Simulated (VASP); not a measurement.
Level of theory: PBE GGA with D3 dispersion (Becke-Johnson damping), VASP's PBE PAW potentials (set 64) (plane waves; VASP).

A VASP calculation is set up with these files.

File KPOINTS:
```
Automatic mesh
0
Gamma
12 12 1
0 0 0
```

### INCAR
```
# general
SYSTEM  = Bi2Se3, 1 layers
PREC    = Normal
ENCUT   = 400
LREAL   = F
LASPH   = T
SYMPREC = 1E-4

# electronic loop
EDIFF   = 1E-6
NELM    = 100   # most electronic steps
NELMIN  = 4
ALGO    = Normal
LMAXMIX = 4

# smearing
ISMEAR  = 0
SIGMA   = 0.05

# functional
GGA     = PE   # PBE
IVDW    = 12   # D3, Becke-Johnson

# output
LWAVE   = T
LCHARG  = F
LORBIT  = 11   # lm-projected
LVHAR   = T
```

POSCAR:
```
Bi2Se3, 1 layers
1
    4.1311591479     0.0000000000     0.0000000000
   -2.0655795739     3.5776885971    -0.0000000000
   -0.0000000000    -0.0000000000    23.0483059007
Bi Se
2 3
Direct
  0.3333330000   0.6666670000   0.4163117094
  0.0000000000   0.0000000000   0.5836882906
  0.0000000000   0.0000000000   0.3478657608
  0.6666670000   0.3333330000   0.5000000000
  0.3333330000   0.6666670000   0.6521342392
```

POTCAR, in this order: Bi_d Se (PBE.64 set). Program: vasp_std. Read from the step before: WAVECAR.

The resulting files:

### OSZICAR
```
       N       E                     dE             d eps       ncg     rms          rms(c)
DAV:   1    -0.201995814077E+02   -0.20200E+02   -0.19229E-03  1084   0.618E-01    0.171E-03
DAV:   2    -0.201995810959E+02    0.31182E-06   -0.86640E-07   788   0.105E-02    0.764E-04
DAV:   3    -0.201995810704E+02    0.25487E-07   -0.30265E-07   608   0.522E-03    0.477E-04
DAV:   4    -0.201995811356E+02   -0.65202E-07   -0.83237E-08   556   0.333E-03
   1 F= -.21794124E+02 E0= -.21794124E+02  d E =-.109277E-18
```

### OUTCAR
```
------------------------ aborting loop because EDIFF is reached ----------------------------------------
 Edisp (eV)   -1.59454
  FORCE on cell =-STRESS in cart. coord.  units (eV):
  Direction    XX          YY          ZZ          XY          YZ          ZX
  --------------------------------------------------------------------------------------
  Total      -0.12540    -0.12540     0.06360    -0.00000     0.00000     0.00000
  in kB      -0.58981    -0.58981     0.29913    -0.00000     0.00000     0.00000
  external pressure =       -0.29 kB  Pullay stress =        0.00 kB
  volume of cell :      340.65
      direct lattice vectors                 reciprocal lattice vectors
     4.131159148  0.000000000  0.000000000     0.242062812  0.139755036  0.000000000
    -2.065579574  3.577688597  0.000000000     0.000000000  0.279510073  0.000000000
     0.000000000  0.000000000 23.048305901     0.000000000  0.000000000  0.043387137
 POSITION                                       TOTAL-FORCE (eV/Angst)
 -----------------------------------------------------------------------------------
     -0.00000      2.38513      9.59528         0.000000     -0.000000     -0.027450
      0.00000      0.00000     13.45303        -0.000000     -0.000000      0.027450
      0.00000      0.00000      8.01772        -0.000000      0.000000     -0.004989
      2.06558      1.19256     11.52415        -0.000000     -0.000000      0.000000
     -0.00000      2.38513     15.03059         0.000000     -0.000000      0.004989
 -----------------------------------------------------------------------------------
    total drift:                                0.002127     -0.001227      0.001051
  FREE ENERGIE OF THE ION-ELECTRON SYSTEM (eV)
  ---------------------------------------------------
  free  energy   TOTEN  =       -21.7941243865 eV

  energy  without entropy=      -21.7941243865  energy(sigma->0) =      -21.79412439

 total charge

# of ion       s       p       d       tot
------------------------------------------
    1        1.623   1.052   9.963  12.638
    2        1.623   1.052   9.963  12.638
    3        1.483   2.278   0.019   3.780
    4        1.470   2.332   0.021   3.823
    5        1.483   2.278   0.019   3.780
--------------------------------------------------
tot          7.683   8.992  19.984  36.660
```
(Selected blocks of OUTCAR.)

The cell is a sheet with vacuum, built from Bi2Se3 (tetradymite).
